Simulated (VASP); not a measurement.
Computed with PBE GGA, VASP's PBE PAW potentials (set 64) (plane waves; VASP 6.6.1).

VASP input:

**POSCAR**
```
La
1.0
  1.8850000000  -3.2649160000   0.0000000000
  1.8850000000   3.2649160000   0.0000000000
  0.0000000000   0.0000000000  12.1600000000
La
4
Cart
  0.0000000000   0.0000000000   6.0800000000
  0.0000000000   0.0000000000   0.0000000000
  1.8850000000   1.0883075099   3.0400000000
  1.8850000000  -1.0883075099   9.1200000000
```

**KPOINTS**
```
Automatic mesh
0
gamma
  1 1 1
```

INCAR:
```
SYSTEM=La
PREC=Accurate; ENCUT=400; LREAL=.FALSE.
LASPH=.TRUE.
EDIFF=1E-6; NELM=100; ALGO=Normal
LMAXMIX=6
ISMEAR=0; SIGMA=0.05
GGA=PE
ISIF=2
LWAVE=.FALSE.; LCHARG=.FALSE.
```

POTCAR, in this order: La (PBE.64 set). Program: vasp_std.

Output of the run:

File OSZICAR:
```
       N       E                     dE             d eps       ncg     rms          rms(c)
DAV:   1     0.576451775268E+03    0.57645E+03   -0.13690E+04    52   0.204E+03
DAV:   2     0.130032832776E+03   -0.44642E+03   -0.44106E+03    84   0.401E+02
DAV:   3    -0.161053829215E+01   -0.13164E+03   -0.13120E+03   100   0.260E+02
DAV:   4    -0.152473734957E+02   -0.13637E+02   -0.13523E+02    96   0.899E+01
DAV:   5    -0.171733747482E+02   -0.19260E+01   -0.19024E+01   104   0.326E+01    0.601E+00
DAV:   6    -0.171014156243E+02    0.71959E-01   -0.38792E+00   104   0.140E+01    0.326E+00
DAV:   7    -0.171046582675E+02   -0.32426E-02   -0.50578E-01   104   0.596E+00    0.127E+00
DAV:   8    -0.171153414346E+02   -0.10683E-01   -0.13771E-01    96   0.252E+00    0.364E-01
DAV:   9    -0.171199115441E+02   -0.45701E-02   -0.39888E-02    96   0.835E-01    0.172E-01
DAV:  10    -0.171217693853E+02   -0.18578E-02   -0.18158E-02   104   0.597E-01    0.688E-02
DAV:  11    -0.171224388569E+02   -0.66947E-03   -0.89686E-03    96   0.305E-01    0.358E-02
DAV:  12    -0.171228029910E+02   -0.36413E-03   -0.40110E-03   104   0.200E-01    0.164E-02
DAV:  13    -0.171229867798E+02   -0.18379E-03   -0.18144E-03    80   0.100E-01    0.980E-03
DAV:  14    -0.171230742535E+02   -0.87474E-04   -0.84339E-04    72   0.798E-02    0.557E-03
DAV:  15    -0.171231135995E+02   -0.39346E-04   -0.38248E-04    56   0.510E-02    0.201E-03
DAV:  16    -0.171231310928E+02   -0.17493E-04   -0.16949E-04    56   0.377E-02    0.174E-03
DAV:  17    -0.171231383547E+02   -0.72618E-05   -0.73931E-05    56   0.288E-02    0.946E-04
DAV:  18    -0.171231415278E+02   -0.31731E-05   -0.31903E-05    56   0.179E-02    0.835E-04
DAV:  19    -0.171231429349E+02   -0.14072E-05   -0.14064E-05    56   0.150E-02    0.802E-04
DAV:  20    -0.171231435899E+02   -0.65500E-06   -0.65770E-06    56   0.972E-03
   1 F= -.17123144E+02 E0= -.17123144E+02  d E =-.247589E-09
```

OUTCAR:
```
------------------------ aborting loop because EDIFF is reached ----------------------------------------
  FORCE on cell =-STRESS in cart. coord.  units (eV):
  Direction    XX          YY          ZZ          XY          YZ          ZX
  --------------------------------------------------------------------------------------
  Total       29.3741311     29.3741352     27.5824490      0.0000000     -0.0000000      0.0000000
  in kB      314.4334017    314.4334456    295.2544615      0.0000000     -0.0000000      0.0000000
  external PRESSURE =     308.0404363 kB  Pullay stress =       0.0000000 kB
  volume of cell :      149.67
      direct lattice vectors                 reciprocal lattice vectors
     1.885000000 -3.264916000  0.000000000     0.265251989 -0.153143297  0.000000000
     1.885000000  3.264916000  0.000000000     0.265251989  0.153143297  0.000000000
     0.000000000  0.000000000 12.160000000     0.000000000  0.000000000  0.082236842
 POSITION                                       TOTAL-FORCE (eV/Angst)
 -----------------------------------------------------------------------------------
      0.00000      0.00000      6.08000        -0.000000     -0.000000     -0.000000
      0.00000      0.00000      0.00000         0.000000     -0.000000     -0.000000
      1.88500      1.08831      3.04000        -0.000000      0.000000     -0.000000
      1.88500     -1.08831      9.12000        -0.000000     -0.000000      0.000000
 -----------------------------------------------------------------------------------
    total drift:                                0.000000      0.000000      0.000000
  FREE ENERGIE OF THE ION-ELECTRON SYSTEM (eV)
  ---------------------------------------------------
  free  energy   TOTEN  =       -17.1231435899 eV

  energy  without entropy=      -17.1231435897  energy(sigma->0) =      -17.12314359
```
(Selected blocks of OUTCAR.)

The compound is La in the dhcp structure. The cell was not relaxed at this level. The only k-point is Γ (spacing up to 1.92 per Å, 2π included), far too few for a metal: the total energy and stress are not converged, and the pressure of 308 kB is an artefact of the mesh, not a property of La in this cell.
